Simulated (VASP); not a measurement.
VASP runs on Zr (space group P6_3/mmc) share one base input (PBE GGA, plane waves, VASP's PBE PAW potentials (set 64)) and change the settings named in each case.

**KPOINTS**
```
kpoints
0
G
16 16 9
0 0 0
```

POSCAR:
```
Zr
1
    3.2058660000     0.0000000000     0.0000000000
   -1.6029330000     2.7763610000     0.0000000000
    0.0000000000     0.0000000000     5.1189460000
Zr
2
Direct
  0.3333330000   0.6666670000   0.2500000000
  0.6666670000   0.3333330000   0.7500000000
```

### INCAR
```
# general
SYSTEM =Zr
PREC   =Accurate
ENCUT  =300
LREAL  =.FALSE.
LASPH  =.TRUE.

# electronic loop
EDIFF  =1E-6
NELM   =100
ALGO   =Normal
LMAXMIX=4

# smearing
ISMEAR =-1
SIGMA  =0.1

# functional
GGA    =PE

# ions
ISIF   =2

# output
LWAVE  =.FALSE.
LCHARG =.FALSE.
```

POTCAR, in this order: Zr_sv (PBE.64 set). Program: vasp_std.

```csv
change,E (eV/atom),P (GPa),−TS (eV)
base run,-8.5048,2.00,-0.0683
GGA = PS,(withheld),(withheld),(withheld)
"GGA_COMPAT = .FALSE., LNONCOLLINEAR = .TRUE., LSORBIT = .TRUE., MAGMOM = 0.0 0.0 0.0 0.0 0.0 0.0, program vasp_ncl",-8.5755,1.97,-0.0685
KPOINTS 6×6×3 Γ-centred mesh,-8.4744,2.40,-0.0989
```

Task: Fill in the missing entries.

Result: 
- GGA = PS, E (eV/atom): -9.0708
- GGA = PS, P (GPa): -1.83
- GGA = PS, −TS (eV): -0.0691

Energies of different potentials or functionals have different zeros.

The structure comes from a computed database's Zr entry; how it stands against other phases isn't given here. The cell was not relaxed at this level.
